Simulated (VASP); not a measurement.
A 63-atom supercell of InP (zinc blende) holds In vacancy in charge state +0. It is relaxed twice, with the total moment held at 1 and at 3 μB. Computed with PBE GGA, VASP's PBE PAW potentials (set 64) (plane waves; VASP). Settings: PREC = Normal, LREAL = Auto, ISYM = 0, EDIFF = 1E-5, 400 eV cut-off, 1×1×1 Γ-centred mesh, Gaussian smearing of 0.050 eV, potentials In P.

The supercell is sampled at Γ alone, which is coarse: total energies, pressure and levels can be off, energies of defects by several tenths of an eV.

Question: Which spin state lies lower, and by how much?

Answer: The state with 3 μB lies lower, by 0.05 eV.

The cell is a supercell with a defect, built from InP (zinc blende).
